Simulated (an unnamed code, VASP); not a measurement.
# Cross-check of Ga2O3 between VASP and the unnamed code, part 2 of 2

Aim: how closely do two programs agree when they are given the same cell, functional and k mesh? Of the first pair: The structure shown is frame 50 of the unnamed code's trajectory.

VASP 6.6.1 and the unnamed code.

So far. Step 3 (VASP: single point, PBE, pair 1): The run ends at a pressure of 6.19 GPa, with forces up to 3.7 eV/Å.

### 6. VASP: single point, PBE, pair 2

Level of this step: PBE; plane waves and PAW (Ga_d, O) (VASP).

The same cell, functional, mesh and smearing now go to VASP, with its own data sets.

File INCAR:

```
SYSTEM = Ga2O3
PREC = Accurate
ENCUT = 520
EDIFF = 1E-06
NELM = 120
ISMEAR = -1
SIGMA = 0.1
LREAL = Auto
ALGO = Normal
GGA = PE
NBANDS = 204
LORBIT = 11
LWAVE = .FALSE.
LCHARG = .FALSE.
ISIF = 2
LASPH = .TRUE.
GGA_COMPAT = .FALSE.
EFERMI = MIDGAP
```

File POSCAR:

```
Ga2O3
1.0
    7.7740536044      0.0000000000      0.0000000000
    0.0000000000      7.7740536044      0.0000000000
    0.0000000000      0.0000000000      7.7740536044
Ga O
16 24
Direct
    0.6030425359      0.8267318862      0.7548163801
    0.3291637967      0.1958737459      0.7629331237
    0.0604651092      0.7559797371      0.9372652120
    0.5658929336      0.2660491045      0.2207439114
    0.2745464733      0.4887380758      0.4603081201
    0.6138253275      0.9048053124      0.2201790838
    0.3196122803      0.6000893790      0.0665488079
    0.8089620062      0.5710765871      0.4089241163
    0.5668163900      0.3318936466      0.6095896994
    0.8677984927      0.1597876813      0.9423938106
    0.1080716757      0.8989872408      0.6291079595
    0.6915289338      0.5577285957      0.9277097081
    0.9173229775      0.1753607666      0.5554573225
    0.0761365988      0.9248564482      0.2788577376
    0.0308431621      0.3324691508      0.1629361032
    0.3440402055      0.0362759778      0.0224518647
    0.1504592147      0.2198326751      0.4502976411
    0.2465887293      0.8374371121      0.1186444096
    0.5290768767      0.4352715034      0.4118844766
    0.7148718394      0.5388504136      0.6691680126
    0.8419644799      0.8290809825      0.8561179712
    0.5401479349      0.7699971346      0.4416102814
    0.9194598293      0.4059921838      0.9939201603
    0.7357950293      0.0974611237      0.1459935907
    0.7221428209      0.6683766622      0.1902379473
    0.7610441478      0.2055250814      0.7432571595
    0.5094061865      0.7687852830      0.9636821388
    0.0556738373      0.1042709558      0.7574961918
    0.1888546278      0.4982710690      0.2274125045
    0.4905743122      0.4285783414      0.0414606094
    0.9250975064      0.9261556926      0.4511767192
    0.2887564344      0.0871841171      0.5427509527
    0.2206145066      0.7408263813      0.7635603383
    0.4809474169      0.8836541848      0.5883899485
    0.3094268605      0.4606658485      0.7374853959
    0.0842488402      0.0998643744      0.0797261032
    0.9614658427      0.7397044441      0.1750421427
    0.1831511683      0.7168765851      0.4436060227
    0.8342145977      0.3283392590      0.3338694498
    0.4483110327      0.0667565502      0.2579139664
```

File KPOINTS:

```
Automatic mesh
0
Gamma
1 1 1
0 0 0
```

The projector-augmented-wave data sets are Ga_d and O (PBE family, release 64).

The run is started by

```sh
$ mpirun -np 4 vasp_gam
```

What it wrote:

```text
[... set-up lines as in an earlier step ...]
 entering main loop
       N       E                     dE             d eps       ncg     rms          rms(c)
DAV:   1     0.917412930236E+04    0.91741E+04   -0.13513E+05   440   0.357E+03
DAV:   2     0.229027085340E+04   -0.68839E+04   -0.64833E+04   408   0.107E+03
DAV:   3     0.105902792111E+03   -0.21844E+04   -0.20641E+04   520   0.382E+02
DAV:   4    -0.213525955088E+03   -0.31943E+03   -0.30698E+03   488   0.153E+02
[...]
DAV:  19    -0.206527338928E+03   -0.37296E-05   -0.29600E-05   512   0.516E-02    0.908E-03
DAV:  20    -0.206527340432E+03   -0.15039E-05   -0.17640E-05   456   0.228E-02    0.352E-03
DAV:  21    -0.206527340688E+03   -0.25686E-06   -0.38099E-06   352   0.212E-02
   1 F= -.20652734E+03 E0= -.20639910E+03  d E =-.256476E+00
```

OUTCAR, selected parts (step 6):

```text
  Total       27.0726806      2.8130440     25.2565531     -1.1845069     -6.0284289     11.4258158
  in kB       92.3207341      9.5927807     86.1275452     -4.0392952    -20.5575867     38.9632530
  external PRESSURE =      62.6803533 kB  Pullay stress =       0.0000000 kB

 POSITION                                       TOTAL-FORCE (eV/Angst)
 -----------------------------------------------------------------------------------
      4.68808      6.42706      5.86798         3.780156     -1.358119      2.534432
      2.55894      1.52273      5.93108        -1.307566      1.294390      0.147977
      0.47006      5.87703      7.28635        -2.105951     -0.190462      1.208176
      4.39928      2.06828      1.71608         1.094873      2.340661     -0.048431
      2.13434      3.79948      3.57846        -0.521781      1.713466      1.594184
      4.77191      7.03401      1.71168         1.333986     -3.803063      0.739793
      2.48468      4.66513      0.51735         2.052568      0.746205     -1.364766
      6.28891      4.43958      3.17900        -0.811601      0.901455     -0.264775
      4.40646      2.58016      4.73898         1.116627      0.447368      3.617947
      6.74631      1.24220      7.32622         1.070002     -1.518738     -0.015778
      0.84016      6.98877      4.89072         1.247915     -1.810894     -1.503556
      5.37598      4.33581      7.21207         1.164652     -0.360197      1.568176
      7.13132      1.36326      4.31816         0.304451     -0.066614     -0.663828
      0.59189      7.18988      2.16786         1.146139     -1.466776     -1.486502
[...]
-----------------------------------------------------------------------------------
    total drift:                                0.005650     -0.018627     -0.007204

  FREE ENERGIE OF THE ION-ELECTRON SYSTEM (eV)
  ---------------------------------------------------
  free  energy   TOTEN  =      -206.5273406884 eV

  energy  without entropy=     -206.2708651382  energy(sigma->0) =     -206.39910291

[... 2 parts as in an earlier step ...]

[... 1 further part left out ...]
[key lines of the parts left out:]
E-fermi :   4.9863
```

The gap is under twice the smearing width, so the edge states are partly filled and the run can't tell a small gap from a semimetal.

### 7. Differences

Forces on 7 of the 40 atoms, those with the largest forces and the largest differences (eV/Å; atoms numbered as in POSCAR):

```
atom        unnamed x, y, z           VASP x, y, z
 Ga1   3.994, -1.433, 2.758   3.780, -1.358, 2.534
 Ga6   1.379, -3.879, 0.800   1.334, -3.803, 0.740
 Ga9    1.253, 0.443, 3.755    1.117, 0.447, 3.618
Ga15   2.299, -1.010, 4.825   2.210, -0.846, 4.578
 O23  -3.387, 1.312, -4.466  -3.209, 1.316, -4.198
 O31   -1.388, 2.334, 2.824   -1.405, 2.314, 2.691
 O34  -1.179, 0.800, -4.093  -1.066, 0.832, -3.753
```

The forces differ by 89 meV/Å r.m.s., which is 5.8 % of the r.m.s. force of 1.523 eV/Å (both taken over all components).

### 8. The unnamed code: dynamics, PBE

One frame of this run of dynamics is then solved in both programs, so the motion causes no difference.

The structure compared here is frame 150 of the unnamed code's trajectory.

This is the run of step 2 again, met here at its other cell.

### 9. VASP: single point, PBE, pair 3

The same cell, functional, mesh and smearing now go to VASP, with its own data sets.

INCAR is that of step 6.

File POSCAR:

```
Ga2O3
1.0
    7.7740536044      0.0000000000      0.0000000000
    0.0000000000      7.7740536044      0.0000000000
    0.0000000000      0.0000000000      7.7740536044
Ga O
16 24
Direct
    0.6012090008      0.8985835904      0.7092958552
    0.2657929962      0.2177230935      0.7200576797
    0.9710495950      0.7177754726      0.9756549653
    0.5744304358      0.2982746348      0.2176909353
    0.2363032330      0.5474737140      0.5172383938
    0.6020651822      0.8540819678      0.1468147839
    0.3635497186      0.6153311057      0.0664504036
    0.7402731307      0.6165008944      0.3910046360
    0.5977653662      0.3309943732      0.6597232616
    0.8719825390      0.1873985020      0.9441541535
    0.1289603920      0.8976356937      0.6234437330
    0.6785216913      0.5258399553      0.9046930158
    0.9245192233      0.2396002259      0.5507017597
    0.0967490113      0.9180318232      0.2582795414
    0.0418751159      0.3611734808      0.2397176679
    0.3120150855      0.0866247430      0.0214089082
    0.0914760865      0.3806315406      0.5694730478
    0.3142207559      0.8358626440      0.1191891704
    0.5220411649      0.4011998320      0.4259651616
    0.7908158746      0.4463484787      0.7023328212
    0.7905228485      0.7646759725      0.7846553819
    0.6406670514      0.8406621992      0.4356900753
    0.0069799359      0.4750209077      0.9977764496
    0.7670398615      0.1688708448      0.1523384145
    0.6429095108      0.5940759139      0.1739055413
    0.5745639569      0.1069714775      0.7031152958
    0.4587925658      0.7021991715      0.8906529279
    0.8953582461      0.0709634932      0.7365373705
    0.2378659955      0.4905885905      0.2724736808
    0.5332270924      0.3261932743      0.9636939730
    0.9916739705      0.0236744439      0.4398036306
    0.2393769190      0.0786346520      0.5315623239
    0.1159823492      0.8614473659      0.8556473030
    0.4865573602      0.7351061995      0.5011034395
    0.3843197066      0.4523385326      0.7109785038
    0.1068878660      0.1670096537      0.1431469419
    0.9062833058      0.8069418246      0.1642244915
    0.1016128831      0.7270122239      0.4436177283
    0.8527937081      0.4228751392      0.3443596013
    0.4587041949      0.1032547550      0.1970000566
```

KPOINTS is that of step 6.

The run is started by

```sh
$ mpirun -np 4 vasp_gam
```

What it wrote:

```text
[... set-up lines as in an earlier step ...]
 entering main loop
       N       E                     dE             d eps       ncg     rms          rms(c)
DAV:   1     0.904847914653E+04    0.90485E+04   -0.13737E+05   472   0.357E+03
DAV:   2     0.241672913483E+04   -0.66318E+04   -0.61222E+04   408   0.112E+03
DAV:   3     0.146910165915E+03   -0.22698E+04   -0.21534E+04   512   0.392E+02
DAV:   4    -0.214105729452E+03   -0.36102E+03   -0.34576E+03   480   0.162E+02
[...]
DAV:  19    -0.207556994497E+03   -0.24733E-05   -0.65089E-05   592   0.482E-02    0.776E-03
DAV:  20    -0.207556996260E+03   -0.17627E-05   -0.16710E-05   456   0.307E-02    0.558E-03
DAV:  21    -0.207556996312E+03   -0.52401E-07   -0.44597E-06   328   0.195E-02
   1 F= -.20755700E+03 E0= -.20747720E+03  d E =-.159590E+00
```

OUTCAR, selected parts (step 9):

```text
  Total       32.7908954     22.3049515     16.3780848      8.5800234     14.1924066      0.7266694
  in kB      111.8204579     76.0622683     55.8510194     29.2587966     48.3976232      2.4780203
  external PRESSURE =      81.2445818 kB  Pullay stress =       0.0000000 kB

 POSITION                                       TOTAL-FORCE (eV/Angst)
 -----------------------------------------------------------------------------------
      4.67383      6.98564      5.51410         1.390723     -5.985696     -0.118681
      2.06629      1.69259      5.59777         0.430618      1.769502     -0.131055
      7.54899      5.58002      7.58479         0.647062     -1.678251     -4.370669
      4.46565      2.31880      1.69234         0.813466      1.006950      0.022630
      1.83703      4.25609      4.02104         2.842995     -0.141950     -0.906479
      4.68049      6.63968      1.14135         0.047271      1.919054      0.930682
      2.82626      4.78362      0.51659        -2.875360     -3.755788      3.465447
      5.75492      4.79271      3.03969        -0.443982      0.086967      1.282765
      4.64706      2.57317      5.12872        -3.331315      0.351912     -2.648878
      6.77884      1.45685      7.33991         0.468300     -0.164749      0.545460
      1.00255      6.97827      4.84668        -2.093062     -0.845053      0.194870
      5.27486      4.08791      7.03313        -0.529417      2.080424      0.533119
      7.18726      1.86266      4.28118        -1.807576     -2.401552     -0.105990
      0.75213      7.13683      2.00788         0.354861     -0.034113      0.434577
[...]
-----------------------------------------------------------------------------------
    total drift:                               -0.009260     -0.005052     -0.006838

  FREE ENERGIE OF THE ION-ELECTRON SYSTEM (eV)
  ---------------------------------------------------
  free  energy   TOTEN  =      -207.5569963122 eV

  energy  without entropy=     -207.3974066548  energy(sigma->0) =     -207.47720148

[... 2 parts as in an earlier step ...]

[... 1 further part left out ...]
[key lines of the parts left out:]
E-fermi :   4.1568
```

The run ends at a pressure of 8.12 GPa, with forces up to 6.1 eV/Å.

### 10. Comparison

Forces on 8 of the 40 atoms, those with the largest forces and the largest differences (eV/Å; atoms numbered as in POSCAR):

```
atom         unnamed x, y, z            VASP x, y, z
 Ga1   1.499, -6.279, -0.163   1.391, -5.986, -0.119
 Ga3   0.664, -1.824, -4.638   0.647, -1.678, -4.371
 Ga7   -2.988, -3.931, 3.657   -2.875, -3.756, 3.465
 Ga9   -3.456, 0.482, -2.766   -3.331, 0.352, -2.649
Ga13  -1.974, -2.666, -0.106  -1.808, -2.402, -0.106
 O18    -1.796, 2.392, 2.426    -1.733, 2.228, 2.417
 O27    4.236, 1.180, -3.185    4.112, 1.153, -3.035
 O36   0.781, -3.256, -1.941   0.711, -3.046, -1.907
```

The forces differ by 96 meV/Å r.m.s., which is 5.7 % of the r.m.s. force of 1.702 eV/Å (both taken over all components).

### 11. Outcome

* r.m.s. force difference (single point, PBE, pair 1): 7.0 % of the r.m.s. force
* r.m.s. force difference (single point, PBE, pair 2): 5.8 % of the r.m.s. force
* r.m.s. force difference (single point, PBE, pair 3): 5.7 % of the r.m.s. force

The r.m.s. force difference is 7.0 % of the r.m.s. force (single point, PBE, pair 1), beyond the 3 % picked in this series as the mark of a large difference. What causes the difference of the single point, PBE, pair 1 pair stays open here; the unnamed code's own log doubts the convergence of this run. What causes the difference of the single point, PBE, pair 2 pair stays open here; the unnamed code's own log doubts the convergence of this run. What causes the difference of the single point, PBE, pair 3 pair stays open here; the unnamed code's own log doubts the convergence of this run. 6 further pairs of this series are not shown here. Such differences can come from data sets, numerical settings and the points named under the comparisons, not from the functional's error against experiment.

[Lines on the potential files, build, host, timing and source positions are cut from VASP's logs without a mark.]

[Logs are printed without paths, hosts, clocks, repeated set-up lines and the standing remarks that a program may print on its own settings, such as how far it seeks lower states.]

[Hosts, paths, dates, database ids (printed as entryN), source tags and the programs' standing remarks are cut or masked in the printed files.]

[VASP runs that did not converge can be left out without a line of their own.]
